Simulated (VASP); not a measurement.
A run of VASP 6.6.1:

The input INCAR:

```
SYSTEM = Cu5C2
AGGAC    = 0.0          
ALGO     = Normal         ! electronic algorithm
EDIFF    = 1E-7           ! SCF threshold, eV
ENCUT    = 520            ! plane-wave cutoff, eV
GGA      = MK             ! functional
ISIF     = 2              ! what is computed and relaxed
ISMEAR   = -1             ! smearing method
LASPH    = .True.         ! aspherical terms in the spheres
LCHARG   = .True.         ! write CHGCAR
LELF     = .True.         ! ELF
LREAL    = .False.        ! projectors in reciprocal space
LUSE_VDW = .True.       
LVACPOTAV= .True.       
LVHAR    = .True.       
LWAVE    = .False.        ! write WAVECAR
NBANDS   = 40             ! bands
NELM     = 80             ! most SCF steps
PARAM1   = 0.1234       
PARAM2   = 0.711357     
PREC     = Accurate       ! precision mode
SIGMA    = 0.05           ! smearing width, eV
ZAB_VDW  = -1.8867
```

File KPOINTS:

```
k-points
0
Gamma
  12 12 1
  0 0 0
```

Contents of POSCAR:

```
Cu5C2
1.0
    2.5560000000      0.0000000000      0.0000000000
   -1.2780000000      2.2135609321      0.0000000000
    0.0000000000      0.0000000000     24.7480000000
Cu C
5 2
Direct
    0.0000000000      0.0000000000      0.2626474867
    0.3333333333      0.6666666667      0.3469775335
    0.6666666667      0.3333333333      0.4313075804
    0.0000000000      0.0000000000      0.5156376273
    0.3333333333      0.6666666667      0.5999676742
    0.3333333333      0.6666666667      0.7373525133
    0.6666666667      0.3333333333      0.7373525133
```

Potentials or basis: VASP PAW PBE potentials, release 64 (Cu, C).

Run with:

```sh
$ cat potpaw_PBE.64/Cu/POTCAR potpaw_PBE.64/C/POTCAR > POTCAR
$ mpirun -np 1 vasp_std > vasp.out
```

Hardware: 1 thread of Intel(R) Xeon(R) Platinum 8259CL CPU @ 2.50GHz (Skylake/Cascade Lake), with other jobs on the host.

How long does it take, and how much memory?

Wall time 9.4 min on 1 thread of Intel(R) Xeon(R) Platinum 8259CL CPU @ 2.50GHz (Skylake/Cascade Lake), on a shared host, peak memory 0.68 GiB. Counts: scf iterations 30, k points 19.
